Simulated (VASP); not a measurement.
These are PBE GGA with D3 dispersion (Becke-Johnson damping), VASP's PBE PAW potentials (set 64) (plane waves; VASP 6.6.1) values and carry that method's errors.

A VASP calculation is set up with these files.

**POSCAR**
```
PbI2 monolayer
1
    4.4530923961     0.0000000000     0.0000000000
   -2.2265461981     3.8564912997     0.0000000000
    0.0000000000     0.0000000000    19.8807943081
I Pb
2 1
Direct
  0.6666670000   0.3333330000   0.4041712097
  0.3333330000   0.6666670000   0.5958287903
  0.0000000000   0.0000000000   0.5000000000
```

**INCAR**
```
LCHARG=.False.
ISIF=2   # forces and stress, cell fixed
PREC=Accurate
SYSTEM=PbI2 monolayer
ENCUT=400   # plane-wave cut-off (eV)
IVDW=12   # D3, Becke-Johnson
NSW=30   # most ionic steps
LWAVE=.False.
ALGO=Normal
LASPH=.True.   # aspherical one-centre terms
GGA=PE   # PBE
SIGMA=0.05   # width (eV)
IBRION=2   # conjugate gradients
EDIFF=1E-6   # SCF stop (eV)
EDIFFG=-0.02
ISMEAR=0
LMAXMIX=4
NELM=100   # most electronic steps
LREAL=.False.
```

KPOINTS:
```
K-points
0
Gamma
  12 12 1
```

POTCAR, in this order: I Pb_d (PBE.64 set). Program: vasp_std.

Output of the run:

File OUTCAR:
```
 ion  position               nearest neighbor table
   1  0.667  0.333  0.404-   3 3.20   3 3.20   3 3.20
   2  0.333  0.667  0.596-   3 3.20   3 3.20   3 3.20
   3  0.000  0.000  0.500-   1 3.20   2 3.20   1 3.20   2 3.20   1 3.20   2 3.20
  LATTYP: Found a hexagonal cell.
 ALAT       =     4.4530923961
 C/A-ratio  =     4.4644917598
 Subroutine PRICEL returns:
 Original cell was already a primitive cell.
 Subroutine GETGRP returns: Found 12 space group operations
The static configuration has the point symmetry D_3d.
The dynamic configuration has the point symmetry D_3d.
 Subroutine INISYM returns: Found 12 space group operations
 Subroutine IBZKPT returns following result:
 Found     19 irreducible k-points:

 Following reciprocal coordinates:
            Coordinates               Weight
  0.000000  0.000000  0.000000      1.000000
  0.083333  0.000000  0.000000      6.000000
  0.166667  0.000000  0.000000      6.000000
  0.250000  0.000000  0.000000      6.000000
  0.333333  0.000000  0.000000      6.000000
  0.416667  0.000000  0.000000      6.000000
  0.500000  0.000000  0.000000      3.000000
  0.083333  0.083333  0.000000      6.000000
  0.166667  0.083333  0.000000     12.000000
  0.250000  0.083333  0.000000     12.000000
  0.333333  0.083333  0.000000     12.000000
  0.416667  0.083333  0.000000     12.000000
  0.166667  0.166667  0.000000      6.000000
  0.250000  0.166667  0.000000     12.000000
  0.333333  0.166667  0.000000     12.000000
  0.416667  0.166667  0.000000      6.000000
  0.250000  0.250000  0.000000      6.000000
  0.333333  0.250000  0.000000     12.000000
  0.333333  0.333333  0.000000      2.000000
   k-points           NKPTS =     19   k-points in BZ     NKDIM =     19   number of bands    NBANDS=     18
   number of dos      NEDOS =    301   number of ions     NIONS =      3
   total plane-waves  NPLWV = 126000
...
```

### OSZICAR
```
       N       E                     dE             d eps       ncg     rms          rms(c)
DAV:   1     0.217578056882E+03    0.21758E+03   -0.93112E+03   780   0.948E+02
DAV:   2     0.148256533629E+02   -0.20275E+03   -0.19894E+03   920   0.272E+02
DAV:   3    -0.777238559121E+01   -0.22598E+02   -0.22525E+02   802   0.100E+02
DAV:   4    -0.869924569907E+01   -0.92686E+00   -0.92569E+00  1000   0.297E+01
DAV:   5    -0.870758249208E+01   -0.83368E-02   -0.83359E-02   932   0.216E+00    0.362E+00
DAV:   6    -0.854193319618E+01    0.16565E+00   -0.43887E-01   854   0.477E+00    0.245E+00
DAV:   7    -0.854522599258E+01   -0.32928E-02   -0.25577E-01   846   0.271E+00    0.768E-01
DAV:   8    -0.854117583790E+01    0.40502E-02   -0.44872E-02   730   0.177E+00    0.353E-01
DAV:   9    -0.854154100234E+01   -0.36516E-03   -0.30732E-03   730   0.384E-01    0.120E-01
DAV:  10    -0.854169686384E+01   -0.15586E-03   -0.34207E-04   772   0.162E-01    0.391E-02
DAV:  11    -0.854171224487E+01   -0.15381E-04   -0.23610E-05   880   0.441E-02    0.214E-02
DAV:  12    -0.854174673762E+01   -0.34493E-04   -0.20288E-05   724   0.276E-02    0.110E-02
DAV:  13    -0.854175056937E+01   -0.38318E-05   -0.80195E-07   558   0.657E-03    0.192E-03
DAV:  14    -0.854177505995E+01   -0.24491E-04   -0.11396E-06   614   0.694E-03    0.627E-03
DAV:  15    -0.854178843823E+01   -0.13378E-04   -0.45057E-07   622   0.518E-03    0.129E-03
DAV:  16    -0.854179933664E+01   -0.10898E-04   -0.19327E-07   612   0.281E-03    0.109E-03
DAV:  17    -0.854180201339E+01   -0.26767E-05   -0.60287E-08   586   0.152E-03    0.812E-04
DAV:  18    -0.854180219343E+01   -0.18004E-06   -0.55259E-09   412   0.662E-04
   1 F= -.92268581E+01 E0= -.92268581E+01  d E =-.922686E+01
       N       E                     dE             d eps       ncg     rms          rms(c)
DAV:   1    -0.854664388562E+01   -0.48419E-02   -0.16030E-01   684   0.163E+00    0.150E-01
DAV:   2    -0.854723259737E+01   -0.58871E-03   -0.67009E-03   714   0.441E-01    0.426E-02
DAV:   3    -0.854722302986E+01    0.95675E-05   -0.17083E-04   888   0.964E-02    0.337E-02
DAV:   4    -0.854721724092E+01    0.57889E-05   -0.17663E-05   800   0.225E-02    0.143E-02
DAV:   5    -0.854721663645E+01    0.60447E-06   -0.48325E-06   760   0.119E-02
   2 F= -.92306509E+01 E0= -.92306509E+01  d E =-.379280E-02
       N       E                     dE             d eps       ncg     rms          rms(c)
DAV:   1    -0.855334387668E+01   -0.61266E-02   -0.14412E+00   684   0.488E+00    0.451E-01
DAV:   2    -0.855871836993E+01   -0.53745E-02   -0.61129E-02   698   0.133E+00    0.132E-01
DAV:   3    -0.855863630331E+01    0.82067E-04   -0.16066E-03   876   0.292E-01    0.106E-01
DAV:   4    -0.855859330411E+01    0.42999E-04   -0.16076E-04   774   0.673E-02    0.447E-02
DAV:   5    -0.855859144750E+01    0.18566E-05   -0.45448E-05   918   0.366E-02    0.103E-02
DAV:   6    -0.855859545553E+01   -0.40080E-05   -0.52903E-06   712   0.130E-02    0.128E-02
DAV:   7    -0.855859742599E+01   -0.19705E-05   -0.31516E-07   422   0.414E-03    0.894E-03
DAV:   8    -0.855860057341E+01   -0.31474E-05   -0.65229E-07   554   0.555E-03    0.277E-03
DAV:   9    -0.855860172676E+01   -0.11533E-05   -0.15773E-07   410   0.258E-03    0.965E-04
DAV:  10    -0.855860242040E+01   -0.69364E-06   -0.26796E-08   386   0.140E-03
   3 F= -.92371881E+01 E0= -.92371881E+01  d E =-.103301E-01
       N       E                     dE             d eps       ncg     rms          rms(c)
DAV:   1    -0.856035458667E+01   -0.17529E-02   -0.25044E-01   684   0.203E+00    0.189E-01
DAV:   2    -0.856126358092E+01   -0.90899E-03   -0.10415E-02   700   0.551E-01    0.540E-02
DAV:   3    -0.856124936659E+01    0.14214E-04   -0.27388E-04   866   0.121E-01    0.431E-02
DAV:   4    -0.856124094082E+01    0.84258E-05   -0.27031E-05   792   0.280E-02    0.186E-02
DAV:   5    -0.856124047443E+01    0.46639E-06   -0.77693E-06   778   0.149E-02
   4 F= -.92378152E+01 E0= -.92378152E+01  d E =-.109571E-01
```

File OUTCAR:
```
------------------------ aborting loop because EDIFF is reached ----------------------------------------
 Edisp (eV)   -0.67657
  FORCE on cell =-STRESS in cart. coord.  units (eV):
  Direction    XX          YY          ZZ          XY          YZ          ZX
  --------------------------------------------------------------------------------------
  Total       0.45396     0.45396    -0.02718    -0.00000     0.00000     0.00000
  in kB       2.13028     2.13028    -0.12753    -0.00000     0.00000     0.00000
  external pressure =        1.38 kB  Pullay stress =        0.00 kB
  volume of cell :      341.42
      direct lattice vectors                 reciprocal lattice vectors
     4.453092396  0.000000000  0.000000000     0.224563048  0.129651531  0.000000000
    -2.226546198  3.856491300  0.000000000     0.000000000  0.259303061  0.000000000
     0.000000000  0.000000000 19.880794308     0.000000000  0.000000000  0.050299801
 POSITION                                       TOTAL-FORCE (eV/Angst)
 -----------------------------------------------------------------------------------
      2.22655      1.28550      7.98236        -0.000000     -0.000000     -0.000175
     -0.00000      2.57100     11.89844         0.000000      0.000000      0.000175
      0.00000      0.00000      9.94040         0.000000      0.000000      0.000000
 -----------------------------------------------------------------------------------
    total drift:                                0.000000     -0.000000      0.000000
  FREE ENERGIE OF THE ION-ELECTRON SYSTEM (eV)
  ---------------------------------------------------
  free  energy   TOTEN  =        -9.2378152170 eV

  energy  without entropy=       -9.2378152170  energy(sigma->0) =       -9.23781522

 reached required accuracy - stopping structural energy minimisation
```
(Selected blocks of OUTCAR.)

File CONTCAR:
```
PbI2 monolayer
   1.00000000000000
     4.4530923960999997    0.0000000000000000    0.0000000000000000
    -2.2265461980999999    3.8564912997000000    0.0000000000000000
     0.0000000000000000    0.0000000000000000   19.8807943081000005
  I               Pb
     2     1
Direct
     0.6666669999999968    0.3333330000000032    0.4015110216157288
     0.3333330000000032    0.6666669999999968    0.5984889783842712
     0.0000000000000000    0.0000000000000000    0.5000000000000000
```

The cell holds a wide vacuum, so values per volume refer to the whole cell.

The cell is a sheet with vacuum, built from a generated structure.
